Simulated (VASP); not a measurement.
Computed with PBE GGA, VASP's PBE PAW potentials (set 64) (plane waves; VASP).

A VASP calculation is set up with these files.

**INCAR**
```
NUPDOWN = 1
PREC = Normal
SYSTEM = Na atom
SIGMA = 0.01   # width (eV)
MAGMOM = 1
ISYM = 0
LWAVE = .FALSE.
ISMEAR = 0   # Gaussian
EDIFF = 1E-6   # SCF stop (eV)
ENCUT = 520   # plane-wave cut-off (eV)
NELM = 200   # most electronic steps
LCHARG = .FALSE.
LASPH = .TRUE.
LREAL = .FALSE.   # projection in real space or not
GGA = PE   # PBE
LORBIT = 10
ISPIN = 2   # spin-polarised
ALGO = All   # all-band CG
```

**KPOINTS**
```
Automatic mesh
0
Gamma
1 1 1
0 0 0
```

POSCAR:
```
Na atom
1
   12.0000000000     0.0000000000     0.0000000000
    0.0000000000    12.5000000000     0.0000000000
    0.0000000000     0.0000000000    13.0000000000
Na
1
Direct
  0.0000000000   0.0000000000   0.0000000000
```

POTCAR, in this order: Na_pv (PBE.64 set). Program: vasp_gam. Read from the step before: WAVECAR.

Output

File OUTCAR:
```
 ion  position               nearest neighbor table
   1  0.000  0.000  0.000-
 Subroutine IBZKPT returns following result:
 Found      1 irreducible k-points:

 Following reciprocal coordinates:
            Coordinates               Weight
  0.000000  0.000000  0.000000      1.000000
   k-points           NKPTS =      1   k-points in BZ     NKDIM =      1   number of bands    NBANDS=      8
   number of dos      NEDOS =    301   number of ions     NIONS =      1
   total plane-waves  NPLWV = 392000
   dimension x,y,z NGX =    70 NGY =   70 NGZ =   80
   dimension x,y,z NGXF=   140 NGYF=  140 NGZF=  160
   ions per type =               1
   PREC   = normal    normal or accurate (medium, high low for compatibility)
   ISTART =      1    job   : 0-new  1-cont  2-samecut
   ICHARG =      0    charge: 1-file 2-atom 10-const
   ISPIN  =      2    spin polarized calculation?
   LNONCOLLINEAR =      F non collinear calculations
   LSORBIT =      F    spin-orbit coupling
   INIWAV =      1    electr: 0-lowe 1-rand  2-diag
   ENCUT  =  520.0 eV  38.22 Ry    6.18 a.u.  22.31 23.24 24.17*2*pi/ulx,y,z
   NELM   =    200;   NELMIN=  2; NELMDL=  0     # of ELM steps
   EDIFF  = 0.1E-05   stopping-criterion for ELM
   LREAL  =      F    real-space projection
...
```

OSZICAR:
```
       N       E                     dE             d eps       ncg     rms           ort
SDA:   1    -0.232156927759E+00   -0.23216E+00    0.00000E+00     8   0.742E-09   0.000E+00
SDA:   2    -0.232156950726E+00   -0.22968E-07   -0.22974E-07     8   0.197E-06  -0.106E-07
   1 F= -.23215695E+00 E0= -.23215695E+00  d E =-.189382E-34  mag=     1.0000
```

### OUTCAR
```
------------------------ aborting loop because EDIFF is reached ----------------------------------------
  FORCE on cell =-STRESS in cart. coord.  units (eV):
  Direction    XX          YY          ZZ          XY          YZ          ZX
  --------------------------------------------------------------------------------------
  Total       -0.0229046     -0.0115781     -0.0076214     -0.0000001     -0.0000000     -0.0000000
  in kB       -0.0188191     -0.0095129     -0.0062619     -0.0000001     -0.0000000     -0.0000000
  external PRESSURE =      -0.0115313 kB  Pullay stress =       0.0000000 kB
  volume of cell :     1950.00
      direct lattice vectors                 reciprocal lattice vectors
    12.000000000  0.000000000  0.000000000     0.083333333  0.000000000  0.000000000
     0.000000000 12.500000000  0.000000000     0.000000000  0.080000000  0.000000000
     0.000000000  0.000000000 13.000000000     0.000000000  0.000000000  0.076923077
 POSITION                                       TOTAL-FORCE (eV/Angst)
 -----------------------------------------------------------------------------------
      0.00000      0.00000      0.00000         0.000000      0.000000     -0.000000
 -----------------------------------------------------------------------------------
    total drift:                                0.000000      0.000000     -0.000000
  FREE ENERGIE OF THE ION-ELECTRON SYSTEM (eV)
  ---------------------------------------------------
  free  energy   TOTEN  =        -0.2321569507 eV

  energy  without entropy=       -0.2321569507  energy(sigma->0) =       -0.23215695

 total charge

# of ion       s       p       d       tot
------------------------------------------
    1        0.113   5.940   0.000   6.053

 magnetization (x)

# of ion       s       p       d       tot
------------------------------------------
    1        0.113  -0.001   0.000   0.113
```
(Selected blocks of OUTCAR.)

The atom is in its ground state, a doublet with one unpaired 3s electron.

The cell is a free atom in a box.
